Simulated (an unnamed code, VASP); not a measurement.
Al2B2N: VASP beside the unnamed code

```xyz
5
Lattice="3.5203 0.0000 0.0000 -1.7601 3.0487 0.0000 0.0000 0.0000 5.8614" Properties=species:S:1:pos:R:3 pbc="T T T"
Al    0.0000    2.0324    3.6309
Al    1.7601    1.0162    2.2305
B     0.0000    2.0324    1.3957
B     1.7601    1.0162    4.4658
N     0.0000    0.0000    0.0000
```

Change from the starting cell: species swapped into the MgZn2Sb2 type (P-3m1, No. 164).

Alike in both runs: task relaxation of cell and atoms; functional PBE; k mesh 6 × 6 × 4; occupations gaussian, width 0.1 eV; no spin polarisation.

|  | VASP | unnamed code |
| --- | --- | --- |
| version | VASP 6.6.1 | unnamed code |
| potentials or method | VASP PAW PBE potentials, release 64 (Al, B, N) | scalar-relativistic, plane waves, PAW |
| plane-wave cutoff (eV) | 600 | 420 |
| valence electrons in the cell | 17 | 17 |

|  | VASP | unnamed code | unnamed code less VASP |
| --- | --- | --- | --- |
| gap on the k mesh at the Fermi level, each at its own relaxed structure (eV) | none | none | - |
| relaxed volume (Å³/atom) | 9.07 | 9.09 | +0.013 |
| relaxed cell length with the largest relative difference (Å) | 2.978 | 2.981 | +0.0028 |
| energy change over the relaxation (meV/atom) | -1920 | -1920 | +0.5 |

A gap of «none» marks a metal or a gap that the smearing closes.

Caveats: the volume moved by over 15 % (VASP).

How long it took:

- unnamed code: 16 s of wall time on 1 thread of an Intel Xeon 6975P-C (Granite Rapids), started by `dft run input.yaml --threads 1 --pin off --max-ram 2560MiB --backend cpu --events-out ev --progress --plain --runs-dir out`.

Each time is that of a single run on a shared host, so it is rough. The unnamed code's time covers its whole relaxation, of 19 steps. The unnamed code was a development build. These times show the scale of the cost.
